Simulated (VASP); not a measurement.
```xyz
16
Lattice="3.0046 0.0000 0.0000 0.0000 4.2491 0.0000 0.0000 0.0000 27.0507" Properties=species:S:1:pos:R:3 pbc="T T T"
Ti     0.0000     0.0000     8.4113
Ti     1.5023     2.1246     9.6942
Ti     0.0000     0.0000    11.2582
Ti     1.5023     2.1246    12.7543
Ti     0.0000     0.0000    14.2964
Ti     1.5023     2.1246    15.7925
Ti     0.0000     0.0000    17.3565
Ti     1.5023     2.1246    18.6395
N      1.5023     0.0000     9.6982
N      0.0000     2.1246     8.2726
N      1.5023     0.0000    12.7690
N      0.0000     2.1246    11.2811
N      1.5023     0.0000    15.7696
N      0.0000     2.1246    14.2817
N      1.5023     0.0000    18.7781
N      0.0000     2.1246    17.3525
```

All values below come from PBE GGA, VASP's PBE PAW potentials (set 64) (plane waves; VASP). Numerical set-up: PREC = Normal, EDIFF = 1E-5, 450 eV cut-off, 9×7×1 Γ-centred mesh, first-order Methfessel-Paxton smearing of 0.10 eV, potentials Ti_sv N.

Task: The ions are relaxed. Give the cell that the relaxation ends in.

Result: 
```xyz
16
Lattice="3.0046 0.0000 0.0000 0.0000 4.2491 0.0000 0.0000 0.0000 27.0507" Properties=species:S:1:pos:R:3 pbc="T T T"
Ti     0.0000     0.0000     8.4571
Ti     1.5023     2.1246     9.6675
Ti     0.0000     0.0000    11.2894
Ti     1.5023     2.1246    12.7863
Ti     0.0000     0.0000    14.2644
Ti     1.5023     2.1246    15.7613
Ti     0.0000     0.0000    17.3832
Ti     1.5023     2.1246    18.5936
N      1.5023     0.0000     9.7528
N      0.0000     2.1246     8.2976
N      1.5023     0.0000    12.7769
N      0.0000     2.1246    11.2862
N      1.5023     0.0000    15.7645
N      0.0000     2.1246    14.2738
N      1.5023     0.0000    18.7531
N      0.0000     2.1246    17.2979
```

Task: How much energy does the relaxation gain?

Result: The energy (σ→0) changes by -3.7 meV/atom, in 10 ionic steps.

The cell is a thin slab with vacuum, built from TiN (rock salt): (110) face.
